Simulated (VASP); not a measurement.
Computed with PBE GGA, VASP's PBE PAW potentials (set 64) (plane waves; VASP).

A VASP calculation is set up with these files.

### POSCAR
```
HfO2
1.0
  5.1329365292   0.0000000000  -0.0067283251
  0.0000000000   5.1894202596   0.0000000000
 -0.8897005646   0.0000000000   5.2359090631
Hf O
4 8
Cartesian
  0.7890321658   2.3735912626   3.7021018128
  3.4542037988   2.8158289970   1.5270789252
  3.0093535165   4.9683013924   4.1450334567
  1.2338824481   0.2211188672   1.0841472813
  1.4300449406   3.8537033976   5.1233925719
  2.8131910240   1.3357168620   0.1057881661
  2.3683407417   1.2589932678   2.7237426976
  1.8748952229   3.9304269918   2.5054380404
  0.0432855407   1.7173438232   1.8136930087
  4.1999504239   3.4720764364   3.4154877293
  4.6448007062   4.3120539530   0.7975331978
 -0.4015647416   0.8773663066   4.4316475402
```

INCAR:
```
SYSTEM=HfO2
PREC=Accurate; ENCUT=480; LREAL=.FALSE.
LASPH=.TRUE.
EDIFF=1E-6; NELM=100; ALGO=Normal
LMAXMIX=6
ISMEAR=0; SIGMA=0.05
GGA=PE
IBRION=2; NSW=60; ISIF=3
EDIFFG=-0.02
LWAVE=.FALSE.; LCHARG=.FALSE.
```

KPOINTS:
```
Automatic mesh
0
Gamma
4 4 4
0 0 0
```

POTCAR, in this order: Hf O (PBE.64 set). Program: vasp_std.

What VASP printed:

File OUTCAR:
```
 ion  position               nearest neighbor table
   1  0.276  0.457  0.707-  12 2.05  10 2.06   9 2.13   5 2.15   7 2.17   8 2.24   6 2.25   2 3.31
                             4 3.42   4 3.42   3 3.44   3 3.44   2 3.47   2 3.57
   2  0.724  0.543  0.293-  11 2.05   9 2.06  10 2.13   6 2.15   8 2.17   7 2.24   5 2.25   1 3.31
                             3 3.42   3 3.42   4 3.44   4 3.44   1 3.47   1 3.57
   3  0.724  0.957  0.793-  10 2.05  12 2.06  11 2.13   7 2.15   5 2.17   6 2.24   8 2.25   4 3.31
                             2 3.42   2 3.42   1 3.44   1 3.44   4 3.47   4 3.57
   4  0.276  0.043  0.207-   9 2.05  11 2.06  12 2.13   8 2.15   6 2.17   5 2.24   7 2.25   3 3.31
                             1 3.42   1 3.42   2 3.44   2 3.44   3 3.47   3 3.57
   5  0.448  0.743  0.979-   1 2.15   3 2.17   4 2.24   2 2.25
   6  0.552  0.257  0.021-   2 2.15   4 2.17   3 2.24   1 2.25
   7  0.552  0.243  0.521-   3 2.15   1 2.17   2 2.24   4 2.25
   8  0.448  0.757  0.479-   4 2.15   2 2.17   1 2.24   3 2.25
   9  0.068  0.331  0.346-   4 2.05   2 2.06   1 2.13
  10  0.932  0.669  0.654-   3 2.05   1 2.06   2 2.13
  11  0.932  0.831  0.154-   2 2.05   4 2.06   3 2.13
  12  0.068  0.169  0.846-   1 2.05   3 2.06   4 2.13
  LATTYP: Found a simple monoclinic cell.
 ALAT       =     5.1329409390
 B/A-ratio  =     1.0110033062
 C/A-ratio  =     1.0346819584
 COS(beta)  =    -0.1688137105
 Subroutine PRICEL returns:
 Original cell was already a primitive cell.
 Subroutine GETGRP returns: Found  4 space group operations
The static configuration has the point symmetry S_2 .
 The point group associated with its full space group is C_2h.
The dynamic configuration has the point symmetry S_2 .
 Subroutine INISYM returns: Found  4 space group operations
 Subroutine IBZKPT returns following result:
 Found     30 irreducible k-points:

 Following reciprocal coordinates:
            Coordinates               Weight
  0.000000  0.000000  0.000000      1.000000
  0.250000  0.000000 -0.000000      2.000000
  0.500000  0.000000 -0.000000      1.000000
  0.000000  0.250000  0.000000      2.000000
  0.250000  0.250000 -0.000000      4.000000
  0.500000  0.250000 -0.000000      2.000000
...
```

**OSZICAR**
```
       N       E                     dE             d eps       ncg     rms          rms(c)
DAV:   1     0.357318850125E+03    0.35732E+03   -0.32227E+04  2340   0.143E+03
DAV:   2    -0.117214654835E+03   -0.47453E+03   -0.45988E+03  3057   0.314E+02
DAV:   3    -0.144037514426E+03   -0.26823E+02   -0.26694E+02  2760   0.840E+01
DAV:   4    -0.144469522233E+03   -0.43201E+00   -0.43067E+00  2776   0.110E+01
DAV:   5    -0.144479879072E+03   -0.10357E-01   -0.10351E-01  2704   0.156E+00    0.518E+01
DAV:   6    -0.123066910121E+03    0.21413E+02   -0.12144E+02  2662   0.471E+01    0.255E+01
DAV:   7    -0.122522681054E+03    0.54423E+00   -0.41455E+00  2768   0.108E+01    0.122E+01
DAV:   8    -0.122294546875E+03    0.22813E+00   -0.47261E-01  3079   0.352E+00    0.886E-01
DAV:   9    -0.122294812272E+03   -0.26540E-03   -0.12957E-02  3376   0.646E-01    0.367E-01
DAV:  10    -0.122296360988E+03   -0.15487E-02   -0.38983E-03  2719   0.352E-01    0.105E-01
DAV:  11    -0.122296584486E+03   -0.22350E-03   -0.14418E-03  2872   0.222E-01    0.477E-02
DAV:  12    -0.122296579577E+03    0.49085E-05   -0.32447E-04  2763   0.104E-01    0.248E-02
DAV:  13    -0.122296590162E+03   -0.10585E-04   -0.11466E-04  2856   0.577E-02    0.149E-02
DAV:  14    -0.122296586843E+03    0.33191E-05   -0.18537E-05  2913   0.297E-02    0.374E-03
DAV:  15    -0.122296587396E+03   -0.55305E-06   -0.51665E-06  2576   0.121E-02
   1 F= -.12229659E+03 E0= -.12229659E+03  d E =-.122297E+03
       N       E                     dE             d eps       ncg     rms          rms(c)
DAV:   1    -0.122297960496E+03   -0.13737E-02   -0.61289E-02  2550   0.151E+00    0.363E-01
DAV:   2    -0.122296630035E+03    0.13305E-02   -0.74593E-03  2746   0.419E-01    0.148E-01
DAV:   3    -0.122296586798E+03    0.43237E-04   -0.16342E-04  2793   0.786E-02    0.915E-02
DAV:   4    -0.122296560835E+03    0.25963E-04   -0.57770E-05  2802   0.408E-02    0.159E-02
DAV:   5    -0.122296560453E+03    0.38219E-06   -0.14302E-05  2762   0.228E-02    0.611E-03
DAV:   6    -0.122296559824E+03    0.62902E-06   -0.10798E-06  1779   0.695E-03
   2 F= -.12229656E+03 E0= -.12229656E+03  d E =0.275720E-04
       N       E                     dE             d eps       ncg     rms          rms(c)
DAV:   1    -0.122297087187E+03   -0.52673E-03   -0.17266E-02  2494   0.801E-01    0.193E-01
DAV:   2    -0.122296722966E+03    0.36422E-03   -0.20963E-03  2746   0.222E-01    0.788E-02
DAV:   3    -0.122296713278E+03    0.96879E-05   -0.47086E-05  2786   0.422E-02    0.487E-02
DAV:   4    -0.122296711141E+03    0.21368E-05   -0.15053E-05  2794   0.211E-02    0.736E-03
DAV:   5    -0.122296710884E+03    0.25725E-06   -0.33080E-06  2301   0.109E-02
   3 F= -.12229671E+03 E0= -.12229671E+03  d E =-.123488E-03
```

File OUTCAR:
```
------------------------ aborting loop because EDIFF is reached ----------------------------------------
  FORCE on cell =-STRESS in cart. coord.  units (eV):
  Direction    XX          YY          ZZ          XY          YZ          ZX
  --------------------------------------------------------------------------------------
  Total       -0.0040547     -0.0704421     -0.0561725      0.0000000      0.0000000     -0.0564324
  in kB       -0.0465493     -0.8086997     -0.6448797      0.0000000      0.0000000     -0.6478635
  external PRESSURE =      -0.5000429 kB  Pullay stress =       0.0000000 kB
  volume of cell :      139.56
      direct lattice vectors                 reciprocal lattice vectors
     5.135312957  0.000000000 -0.007133323     0.194776104  0.000000000  0.033119497
     0.000000000  5.190317047  0.000000000     0.000000000  0.192666458  0.000000000
    -0.890523824  0.000000000  5.237179892     0.000265296  0.000000000  0.190987568
 POSITION                                       TOTAL-FORCE (eV/Angst)
 -----------------------------------------------------------------------------------
      0.78957      2.37381      3.70290        -0.004916     -0.011102     -0.007809
      3.45522      2.81650      1.52715         0.004916      0.011102      0.007809
      3.00995      4.96897      4.14574         0.004916     -0.011102      0.007809
      1.23484      0.22134      1.08431        -0.004916      0.011102     -0.007809
      1.43052      3.85420      5.12469         0.011265     -0.003857      0.009052
      2.81427      1.33612      0.10536        -0.011265      0.003857     -0.009052
      2.36900      1.25904      2.72395        -0.011265     -0.003857     -0.009052
      1.87579      3.93128      2.50610         0.011265      0.003857      0.009052
      0.04300      1.71772      1.81386        -0.003380      0.002824     -0.007183
      4.20179      3.47260      3.41619         0.003380     -0.002824      0.007183
      4.64705      4.31288      0.79760         0.003380      0.002824      0.007183
     -0.40226      0.87744      4.43245        -0.003380     -0.002824     -0.007183
 -----------------------------------------------------------------------------------
    total drift:                                0.000000      0.000000     -0.000000
  FREE ENERGIE OF THE ION-ELECTRON SYSTEM (eV)
  ---------------------------------------------------
  free  energy   TOTEN  =      -122.2967108837 eV

  energy  without entropy=     -122.2967108837  energy(sigma->0) =     -122.29671088

 reached required accuracy - stopping structural energy minimisation
```
(Selected blocks of OUTCAR.)

CONTCAR:
```
HfO2
   1.00000000000000
     5.1353129567756026    0.0000000000000000   -0.0071333232764345
     0.0000000000000000    5.1903170466860695    0.0000000000000000
    -0.8905238237895560    0.0000000000000000    5.2371798921262371
  Hf              O
     4     8
Direct
     0.2764282544620151    0.4573544953551563    0.7074174955075281
     0.7235717455379849    0.5426455046448436    0.2925825044924719
     0.7235717455379849    0.9573544953551564    0.7925825044924719
     0.2764282544620151    0.0426455046448437    0.2074174955075281
     0.4483588694534961    0.7425750978798473    0.9791313771445698
     0.5516411305465040    0.2574249021201527    0.0208686228554301
     0.5516411305465040    0.2425750978798473    0.5208686228554302
     0.4483588694534961    0.7574249021201527    0.4791313771445699
     0.0684487793612328    0.3309465329386704    0.3464352695283071
     0.9315512206387672    0.6690534670613295    0.6535647304716929
     0.9315512206387672    0.8309465329386705    0.1535647304716929
     0.0684487793612328    0.1690534670613296    0.8464352695283071
```

The structure comes from a computed database's HfO2 entry (P2_1/c), the monoclinic baddeleyite type. This run relaxes it. Symmetry was kept, so distortions that lower it aren't found. The start is the result of an earlier pass.
